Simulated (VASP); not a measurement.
Given:

```xyz
4
Lattice="3.7094 0.0000 0.0000 0.0000 3.7094 0.0000 0.0000 0.0000 3.7094" Properties=species:S:1:pos:R:3 pbc="T T T"
Cu     0.0000     1.8547     1.8547
Cu     1.8547     0.0000     1.8547
Cu     1.8547     1.8547     0.0000
Au     0.0000     0.0000     0.0000
```

Level of theory: SCAN meta-GGA, VASP's PBE PAW potentials (set 64) (plane waves; VASP). Run with 520 eV cut-off, 9×9×9 Γ-centred mesh, tetrahedra with Blöchl corrections, potentials Cu Au.

The cores are frozen, which limits the accuracy of field gradients.

Question: Give the principal components of the electric field gradient (V/Å²) and the asymmetry η at each nucleus.

Answer: 
```json
[
 {"atom": "Cu1", "Vxx": "-10.2", "Vyy": "-10.2", "Vzz": "20.4", "η": "0.00"},
 {"atom": "Cu2", "Vxx": "-10.2", "Vyy": "-10.2", "Vzz": "20.4", "η": "0.00"},
 {"atom": "Cu3", "Vxx": "-10.2", "Vyy": "-10.2", "Vzz": "20.4", "η": "0.00"},
 {"atom": "Au4", "Vxx": "0.0", "Vyy": "0.0", "Vzz": "0.0", "η": "-"}
]
```

The compound is Cu3Au in the L1_2 structure. It was relaxed first.
